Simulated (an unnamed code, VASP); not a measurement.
## Co (vacuum gap of 6.0 A between two Co(111) faces): VASP beside the unnamed code

Wanted: the spread between two codes on one cell, functional and k mesh. The cell is taken from a series of runs on this material, whose earlier steps may have relaxed, scaled, displaced or heated it; both programs get it as it stands.

Method: plane waves, with VASP 6.6.1 beside it; PBE, in the unnamed code.

**1. The structure**

The cell holds 12 atoms: 12 Co. Its edges and angles: a = 2.489 Å, b = 2.489 Å, c = 28.355 Å, α = 90.0°, β = 90.0°, γ = 60.0°. The structure's axis is c.

**2. The unnamed code: single point, PBE**

The unnamed code runs on its default PAW (the set named soft_2) files.

A single point takes one fixed geometry, so differences don't come from the geometry; what else differs is listed under the comparison.

input.yaml reads:

```yaml
crystal:
  lattice:
    - [2.4890158698, 0.0, 0.0]
    - [1.2445079349, 2.1555509736, 0.0]
    - [0.0, 0.0, 28.355002423]
  atoms:
    - { symbol: Co, position: [0.0, 0.0, 0.0], spin: 1.7 }
    - { symbol: Co, position: [0.333333333, 0.333333333, 0.071672466], spin: 1.7 }
    - { symbol: Co, position: [0.666666667, 0.666666667, 0.143344932], spin: 1.7 }
    - { symbol: Co, position: [0.0, 0.0, 0.215017398], spin: 1.7 }
    - { symbol: Co, position: [0.333333333, 0.333333333, 0.2866898641], spin: 1.7 }
    - { symbol: Co, position: [0.666666667, 0.666666667, 0.3583623301], spin: 1.7 }
    - { symbol: Co, position: [0.0, 0.0, 0.5699652039], spin: 1.7 }
    - { symbol: Co, position: [0.333333333, 0.333333333, 0.6416376699], spin: 1.7 }
    - { symbol: Co, position: [0.666666667, 0.666666667, 0.7133101359], spin: 1.7 }
    - { symbol: Co, position: [0.0, 0.0, 0.784982602], spin: 1.7 }
    - { symbol: Co, position: [0.333333333, 0.333333333, 0.856655068], spin: 1.7 }
    - { symbol: Co, position: [0.666666667, 0.666666667, 0.928327534], spin: 1.7 }
magnetization:
  spin_polarized: true
kpoints:
  mp_grid: { grid: [11, 11, 1] }
hamiltonian:
  xc: pbe
scf:
  occupations: { method: fermi_dirac, width: 0.1 }
  convergence: { dr2_threshold: 1.0e-08 }
output:
  transmission: { leads: [[0, 3]], e_range: [-0.4, 0.4], de: 0.4, kmesh: [12, 12] }
  write_potential: true
  write_density: true
  volumetric_format: npy
```

Command:

```sh
> dft run input.yaml --threads 4 --pin off --max-ram 8192MiB --backend cpu --events-out ev --progress --plain --runs-dir out
```

Numbers of over 12 decimals in the logs are rounded to 6 here.

Log:

```text
Engine: dft, aarch64-unknown-linux-gnu
Pseudopotentials: kind: paw
Pseudopotential: Co, paw, valence charge 17, recommended cutoff 420 eV (normal), Co.paw
Functional definition: PBE
  parameter kappa = 0.804
  parameter beta = 0.066725
  exchange = pbe_x(kappa = kappa, mu = beta*pi^2/3)
  correlation = pbe_c(beta = beta)
Crystal: 12 atoms, lattice volume = 152.130 Å³
Basis set: ecut = 420 eV, 2861 PW (Γ)
Bands: 135, of which v1, the nominal top of the filled ones, is band 102 counted from 1 (101 counted from 0)
Symmetry: 12 space group operations
Space group: P-3m1 (ITA 164), of the structure as read, at distance tolerance 5.3e-5 Å
Magnetic group: BNS 164.85 (UNI 1315), of the structure as read, at distance tolerance 5.3e-5 Å
k-points: 16 of 121
Non-local potential: Co, projectors of the file, l = 0: 3, l = 1: 2, l = 2: 3, l = 3: 1
PAW form: soft (Blöchl's): semilocal exchange-correlation on the pseudo side does not see the compensation charge
PAW one-centre angular grid: Co, 590 points (default); XC on 64 Gauss nodes
Initial density: superposition of atomic densities (neutral atoms: chi_scale 0, normalization atom)
Starting moments: Σ|m| = 20.4 μB on 12 of 12 sites
Initial wavefunctions: pseudopotential atomic-orbital guess
Functional: x = pbe(κ = 0.804, μ = 0.219515), c = pbe(β = 0.066725)
SCF iter   1: F=—  HF=-61508.155168 eV  |F-HF|=—  |Δ(HF+E_count)|=         —  Δρ=9.86e-2 (↑2.18e-2 ↓9.86e-2)  dr2=2.17e1  dr2_m=2.86e0  M=20.773 μB ∫|m|=21.477 μB  β_m=0.30  ethr=3.10e-3  ⟨swp⟩=6.0  Hψ=15217  notcnv=0  defer=206
Mixer restart at iter 1: flushing history
preconditioner: auto → LDOS  [metal: Δε(μ)=0.017 eV  Ē_g=8.021 eV  σ=0.100 eV  W_gap=0.04  n_scr=24 (ndim 8)  ℏωp=31.3 eV  f_vac=0.115  D(μ)=14.83/eV (n_scr^D=198)]
spin=Collinear: LDOS preconditioning applied to the charge; magnetization (m = ρ↑ − ρ↓) channel mixes plain (no charge-response kernel on spin).
SCF iter   2: F=—  HF=-61504.641920 eV  |F-HF|=—  |Δ(HF+E_count)|=    3.51e0  Δρ=4.13e-2 (↑4.13e-2 ↓3.63e-2)  dr2=7.96e-1  dr2_m=2.01e0  M=20.915 μB ∫|m|=21.920 μB  β_m=0.35  ethr=3.10e-3  ⟨swp⟩=2.2  Hψ=7242  notcnv=0  defer=374
SCF iter   3: F=—  HF=-61508.600061 eV  |F-HF|=—  |Δ(HF+E_count)|=    3.96e0  Δρ=2.26e-2 (↑2.17e-2 ↓2.26e-2)  dr2=1.19e-1  dr2_m=6.59e-1  M=20.542 μB ∫|m|=21.789 μB  β_m=0.51  ethr=3.90e-4  ⟨swp⟩=3.1  Hψ=7790  notcnv=0  defer=373
SCF iter   4: F=—  HF=-61511.957007 eV  |F-HF|=—  |Δ(HF+E_count)|=    3.36e0  Δρ=9.76e-3 (↑9.76e-3 ↓5.34e-3)  dr2=2.57e-1  dr2_m=1.48e-2  M=20.014 μB ∫|m|=21.659 μB  β_m=0.58  ethr=5.84e-5  ⟨swp⟩=2.7  Hψ=8568  notcnv=0  defer=380
SCF iter   5: F=—  HF=-61512.328830 eV  |F-HF|=—  |Δ(HF+E_count)|=   3.72e-1  Δρ=4.53e-3 (↑4.53e-3 ↓3.30e-3)  dr2=7.91e-2  dr2_m=2.98e-3  M=19.872 μB ∫|m|=21.619 μB  β_m=0.70  ethr=5.84e-5  ⟨swp⟩=2.0  Hψ=7580  notcnv=0  defer=382
SCF iter   6: F=—  HF=-61512.410882 eV  |F-HF|=—  |Δ(HF+E_count)|=   8.21e-2  Δρ=2.30e-3 (↑2.30e-3 ↓1.82e-3)  dr2=2.04e-2  dr2_m=6.62e-4  M=19.813 μB ∫|m|=21.615 μB  β_m=0.78  ethr=3.88e-5  ⟨swp⟩=2.0  Hψ=7206  notcnv=0  defer=384
SCF iter   7: F=—  HF=-61512.429303 eV  |F-HF|=—  |Δ(HF+E_count)|=   1.84e-2  Δρ=9.51e-4 (↑8.50e-4 ↓9.51e-4)  dr2=6.68e-3  dr2_m=1.26e-4  M=19.759 μB ∫|m|=21.603 μB  β_m=0.62  ethr=1.00e-5  ⟨swp⟩=2.3  Hψ=7118  notcnv=0  defer=384
SCF iter   8: F=—  HF=-61512.428552 eV  |F-HF|=—  |Δ(HF+E_count)|=   7.50e-4  Δρ=1.96e-4 (↑1.76e-4 ↓1.96e-4)  dr2=3.18e-4  dr2_m=1.49e-5  M=19.759 μB ∫|m|=21.608 μB  β_m=0.62  ethr=3.28e-6  ⟨swp⟩=2.1  Hψ=5546  notcnv=0  defer=385
SCF iter   9: F=—  HF=-61512.428551 eV  |F-HF|=—  |Δ(HF+E_count)|=   1.26e-6  Δρ=1.58e-4 (↑1.58e-4 ↓1.12e-4)  dr2=6.84e-5  dr2_m=1.17e-5  M=19.758 μB ∫|m|=21.609 μB  β_m=0.57  ethr=1.56e-7  ⟨swp⟩=2.1  Hψ=6424  notcnv=0  defer=388
SCF iter  10: F=—  HF=-61512.428539 eV  |F-HF|=—  |Δ(HF+E_count)|=   1.19e-5  Δρ=7.55e-5 (↑5.11e-5 ↓7.55e-5)  dr2=1.30e-5  dr2_m=3.69e-6  M=19.758 μB ∫|m|=21.609 μB  β_m=0.67  ethr=3.35e-8  ⟨swp⟩=2.0  Hψ=6051  notcnv=0  defer=388
SCF iter  11: F=—  HF=-61512.428541 eV  |F-HF|=—  |Δ(HF+E_count)|=   1.42e-6  Δρ=4.74e-5 (↑4.74e-5 ↓4.10e-5)  dr2=7.51e-6  dr2_m=1.17e-7  M=19.758 μB ∫|m|=21.610 μB  β_m=0.55  ethr=6.36e-9  ⟨swp⟩=2.6  Hψ=7118  notcnv=0  defer=387
SCF iter  12: F=—  HF=-61512.428539 eV  |F-HF|=—  |Δ(HF+E_count)|=   1.20e-6  Δρ=1.36e-5 (↑5.64e-6 ↓1.36e-5)  dr2=7.96e-7  dr2_m=8.45e-8  M=19.758 μB ∫|m|=21.610 μB  β_m=0.67  ethr=3.68e-9  ⟨swp⟩=2.0  Hψ=5933  notcnv=0  defer=388
SCF iter  13: F=—  HF=-61512.428539 eV  |F-HF|=—  |Δ(HF+E_count)|=   3.41e-8  Δρ=6.98e-6 (↑6.98e-6 ↓5.06e-6)  dr2=1.77e-7  dr2_m=2.23e-8  M=19.758 μB ∫|m|=21.610 μB  β_m=0.70  ethr=3.90e-10  ⟨swp⟩=2.2  Hψ=6123  notcnv=0  defer=388
[...]
SCF 1 converged in 17 iterations: F = -61512.428539 eV  dr2 = 3.98e-10
  greatest PAW one-centre occupation: 1.001 electrons in one spin orbital (limit 2), on the Co atom at site 6 (counted from 0), in its partial waves of l = 1
transmission: 168 of 1672 steps passed
transmission: 335 of 1672 steps passed
[...]
transmission: 1672 of 1672 steps passed
SCF converged after 17 iterations
Magnetization: 19.7578 μB (111.8789 up, 92.1211 down)
Absolute magnetization: 21.6153 μB (∫|ρ↑−ρ↓|, with the PAW one-centre terms)
Spin contamination: 0.3519 ħ² per cell (⟨S²⟩ above its minimum at these occupations)
Per-site moments (μB) at R_I (Å): [(1.693598, 1.026719), (1.694545, 1.026719), (1.697229, 1.026719), (1.687167, 1.026719), (1.722405, 1.026719), (1.798513, 1.026719), (1.798513, 1.026719), (1.722405, 1.026719), (1.687167, 1.026719), (1.697229, 1.026719), (1.694545, 1.026719), (1.693598, 1.026719)]
Free energy (F): -61512.428539 eV
Harris-Foulkes:  -61512.428539 eV  (|F-HF|=2.91e-10)
Internal energy: -61511.973069 eV  (E = F + TS)
E sigma→0 (E₀):  -61512.200804 eV
Entropy (-TS):   -0.455470 eV (-37.956 meV/atom)
Fermi energy:    15.434704 eV
--- Per-component energies (eV) ---
  E_band       = -3605.060673
  E_kinetic    = 5437.071373
  E_local      = -101149.232602  (includes V_loc(G=0)·N_el)
  E_nonlocal   = 5454.199567
  E_hartree    = 47488.164840
  E_xc         = -1904.251248
  E_vxc        = -2456.973112  (∫ρ·V_xc dr)
  E_paw        = -18184.335073  (= ΣΔE_a)
  E_vpaw       = -5866.460575  (= ΣTr[D̂ρ^β])
  E_aug_tail   = 0.001129  (compensation charges beyond the density's cutoff)
  E_ewald      = 1346.408946
  E_smearing   = -0.455470  (= −TS)
  E_closure    = -0.000000  (closes the sum)
  Σ components = -61512.428539   (vs F -61512.428539, Δ=0.00e0)
--- Band table (eV; the first three rows and the last of 32) ---
  k-point 0 ↑: bands = [... 98 lower, 13.7434, 13.7559, 13.7559, 13.7809, 13.7855, 13.7855, 13.8934, 13.8934, ... 29 higher]
  k-point 1 ↑: bands = [... 98 lower, 13.6253, 13.6823, 13.7128, 13.7448, 13.7869, 13.8063, 13.8435, 13.8692, ... 29 higher]
  k-point 2 ↑: bands = [... 98 lower, 13.5209, 13.5750, 13.6141, 13.7128, 13.7365, 13.8097, 13.8964, 13.9355, ... 29 higher]
  k-point 15 ↓: bands = [... 98 lower, 16.2011, 16.2513, 16.2979, 16.3541, 16.3803, 16.4281, 16.4289, 16.4524, ... 29 higher]
--- Transmission ---
  basis      : 43 plane waves across, 44 finite elements along
  points     : 19, standing for a mesh of 12 x 12
  energies   : 3 from -0.400000 to 0.400000 eV about the Fermi level, 0.400000 eV apart; the leads are filled to 0.000000 eV, and channels, transmission and decay are at 0.000000 eV
  crystal 0  : Co3, at the sites [0, 3], period 6.0968 Å, over 24.39 Å; its Hamiltonian steps by up to 1335.5 meV: too much for a lead, lay more layers or, if its atoms are ordered, name the step of that order
    offset         : up to 0.0000 Å between an atom of the period and one for which it stands
    channels       : 6.458333e-1 up, 1.541667e0 down
    conductance    : none, the energies end too early or step too widely for 300 K: set another output.transmission.e_range or a lower de, or, where they end at an eighth of basis.ecutwfc, a higher one
    slowest decay  : 0.1411 /Å at (0.0000, 0.0000)
  junction   : crystal 0 to crystal 0, -0.32 to 21.94 Å
    transmission   : 6.348997e-3 up, 2.668553e-3 down
    conductance    : none, the energies end too early or step too widely for 300 K: set another output.transmission.e_range or a lower de, or, where they end at an eighth of basis.ecutwfc, a higher one
```

Wall time 30 s (4 threads of Arm Neoverse V2, shared host); peak memory 0.99 GiB.

In the SCF lines HF is the Harris–Foulkes energy and dr2 the Hartree energy of the density residual, in eV; the loop may stop once dr2 is under the threshold and the program's other checks hold. Hψ counts applications of the Hamiltonian.

(Continued in part 2 of 2.)

[Lines on the potential files, build, host, timing and source positions are cut from VASP's logs without a mark.]

[Logs are printed without paths, hosts, clocks, repeated set-up lines and the standing remarks that a program may print on its own settings, such as how far it seeks lower states.]

[Hosts, paths, dates, database ids (printed as entryN), source tags and the programs' standing remarks are cut or masked in the printed files.]

[VASP runs that did not converge can be left out without a line of their own.]
